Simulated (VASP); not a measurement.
Level of theory: PBEsol GGA, VASP's PBE PAW potentials (set 64) (plane waves; VASP 6.6.1).

VASP input:

POSCAR:
```
ZnSe
1
    0.0000000000     2.5285457593     2.5285457593
    2.5285457593     0.0000000000     2.5285457593
    2.5285457593     2.5285457593     0.0000000000
Zn Se
1 1
Direct
  1.0000000000   0.0000000000   1.0000000000
  0.2500000000   0.2500000000   0.2500000000
```

### INCAR
```
LCHARG = .FALSE.
ISIF = 3
SYSTEM = ZnSe
PREC = Accurate
LMAXMIX = 4
PSTRESS = 450
ISMEAR = 0
GGA = PS   ! PBEsol
LREAL = .FALSE.
IBRION = 2   ! conjugate gradients
LWAVE = .FALSE.
ENCUT = 500   ! plane-wave cut-off (eV)
EDIFFG = -0.02   ! ionic stop
EDIFF = 1E-6
NELM = 100
ALGO = Normal
LASPH = .TRUE.
SIGMA = 0.05   ! width (eV)
NSW = 40   ! most ionic steps
```

**KPOINTS**
```
Automatic mesh
0
Gamma
9 9 9
0 0 0
```

POTCAR, in this order: Zn Se (PBE.64 set). Program: vasp_std.

**Question.** Predict the energy per atom (σ→0), without the pressure–volume term.

**Answer.** 
- energy per atom (σ→0) = -2.737 eV/atom

**OSZICAR**
```
...
DAV:   6    -0.552126188958E+01    0.36751E+00   -0.10531E+00  1095   0.428E+01    0.697E+00
DAV:   7    -0.548134652828E+01    0.39915E-01   -0.35908E-01  1015   0.791E+00    0.285E+00
DAV:   8    -0.547577971670E+01    0.55668E-02   -0.89791E-03  1391   0.212E+00    0.589E-01
DAV:   9    -0.547495163299E+01    0.82808E-03   -0.20171E-03  1060   0.689E-01    0.660E-02
DAV:  10    -0.547491250804E+01    0.39125E-04   -0.35472E-04  1324   0.306E-01    0.421E-02
DAV:  11    -0.547492126203E+01   -0.87540E-05   -0.19862E-05   975   0.552E-02    0.801E-03
DAV:  12    -0.547492198679E+01   -0.72476E-06   -0.15093E-06   758   0.165E-02
   1 F= 0.36063018E+01 E0= 0.36063018E+01  d E =0.360630E+01
```

The structure was generated: ZnSe was put into the zinc blende type (F-43m), its phase at ambient pressure but not the stable one at 45 GPa. It was relaxed first under an external pressure of 45 GPa. With PSTRESS set, F and E0 in the last line of OSZICAR include the pressure–volume term, so they are enthalpies.
